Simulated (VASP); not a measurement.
VASP runs on AlN (wurtzite) share one base input (PBE GGA, plane waves, VASP's PBE PAW potentials (set 64)) and change the settings named in each case.

INCAR:
```
SYSTEM = AlN
PREC = Accurate
ENCUT = 520
EDIFF = 1E-6
NELM = 100
ALGO = Normal
LREAL = .FALSE.
LASPH = .TRUE.
ISMEAR = 0
SIGMA = 0.05
GGA = PE
LWAVE = .FALSE.
LCHARG = .FALSE.
ISIF = 2
```

POSCAR:
```
AlN
4.980
  0.3122489960  -0.5408311245   0.0000000000
  0.3122489960   0.5408311245   0.0000000000
  0.0000000000   0.0000000000   1.0000000000
Al N
2 2
Direct
  0.6666670000   0.3333330000   0.5000000000
  0.3333330000   0.6666670000   0.0000000000
  0.6666670000   0.3333330000   0.8820000000
  0.3333330000   0.6666670000   0.3820000000
```

File KPOINTS:
```
Automatic mesh
0
Gamma
9 9 5
0 0 0
```

POTCAR, in this order: Al N (PBE.64 set). Program: vasp_std.

| change | E(σ→0) (eV/atom) | pressure (GPa) |
|---|---|---|
| base run | -7.4426 | 3.88 |
| POTCAR Al N_s (PBE.64 set) | -7.4464 | 3.82 |
| ENCUT = 800, POTCAR Al N_h (PBE.64 set) | -7.4445 | ___ |
| ENCUT = 800, POTCAR Al_sv_GW N (PBE.64 set) | -7.4439 | ___ |
| POTCAR Al_GW N (PBE.64 set) | -7.4533 | 3.58 |
| ENCUT = 800 | -7.4455 | 3.91 |

Task: Some entries are withheld; supply them.

Result: 
- ENCUT = 800, POTCAR Al N_h (PBE.64 set), pressure (GPa): 2.51
- ENCUT = 800, POTCAR Al_sv_GW N (PBE.64 set), pressure (GPa): 3.53

Energies of different potentials or functionals have different zeros.

Left out are runs that ran out of time, are held back, or changed the cell or the kind of run, fixed moments of cells without a moment, rows past the twelfth, gaps on odd meshes, pressures of charged cells and columns that move by less than the noise.

The compound is AlN in the wurtzite structure. The cell was not relaxed at this level.
